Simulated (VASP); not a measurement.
Level of theory: PBE GGA, VASP's PBE PAW potentials (set 64) (plane waves; VASP 6.6.1).

The input files of a VASP run:

### INCAR
```
ALGO = Normal
DIPOL = 0.5 0.5 0.5
EDIFF = 1E-5
EDIFFG = -0.03
ENCUT = 450
GGA = PE
IBRION = 2
IDIPOL = 3
ISIF = 2
ISMEAR = 0
LASPH = .TRUE.
LCHARG = .FALSE.
LDIPOL = .TRUE.
LMAXMIX = 4
LREAL = Auto
LWAVE = .TRUE.
NELM = 100
NELMIN = 4
NSW = 50
PREC = Normal
SIGMA = 0.05
SYSTEM = ZnF2(110) slab
```

### POSCAR
```
ZnF2(110) slab
1
    3.1862536171     0.0000000000     0.0000000000
    0.0000000000     6.7945878252     0.0000000000
    0.0000000000     0.0000000000    25.5253889960
F Zn
12 6
Direct
  0.0000000000   0.5000000000   0.3144660000
  0.0000000000   0.0000000000   0.4475610000
  0.5000000000   0.8030000000   0.3669050000
  0.5000000000   0.1970000000   0.3669050000
  0.0000000000   0.5000000000   0.4193450000
  0.0000000000   0.5000000000   0.5806550000
  0.5000000000   0.3030000000   0.5000000000
  0.5000000000   0.6970000000   0.5000000000
  0.0000000000   0.0000000000   0.5524390000
  0.5000000000   0.8030000000   0.6330950000
  0.5000000000   0.1970000000   0.6330950000
  0.0000000000   0.5000000000   0.6855340000
  0.0000000000   0.0000000000   0.3669050000
  0.5000000000   0.5000000000   0.3669050000
  0.0000000000   0.5000000000   0.5000000000
  0.5000000000   0.0000000000   0.5000000000
  0.0000000000   0.0000000000   0.6330950000
  0.5000000000   0.5000000000   0.6330950000
```

**KPOINTS**
```
Automatic mesh
0
Gamma
6 3 1
0 0 0
```

POTCAR, in this order: F Zn (PBE.64 set). Program: vasp_std.

**Question.** What does the run give for the energy per atom (σ→0)?

**Answer.** 
- energy per atom (σ→0) = -3.816 eV/atom

OSZICAR:
```
...
       N       E                     dE             d eps       ncg     rms          rms(c)
DAV:   1    -0.686791487854E+02    0.16738E-02   -0.76474E-01  1488   0.365E+00    0.150E-01
DAV:   2    -0.686815938172E+02   -0.24450E-02   -0.26492E-02  1573   0.647E-01    0.778E-02
DAV:   3    -0.686816099651E+02   -0.16148E-04   -0.25470E-04  1608   0.105E-01    0.603E-02
DAV:   4    -0.686815945619E+02    0.15403E-04   -0.50946E-05  1828   0.187E-01    0.223E-02
DAV:   5    -0.686815952618E+02   -0.69987E-06   -0.10613E-04  2113   0.116E-01    0.110E-02
DAV:   6    -0.686815996578E+02   -0.43960E-05   -0.64614E-05  1494   0.580E-02
  17 F= -.68681600E+02 E0= -.68681600E+02  d E =-.770147E-03
```

The cell is a thin slab with vacuum, built from ZnF2 (rutile): (110) face.
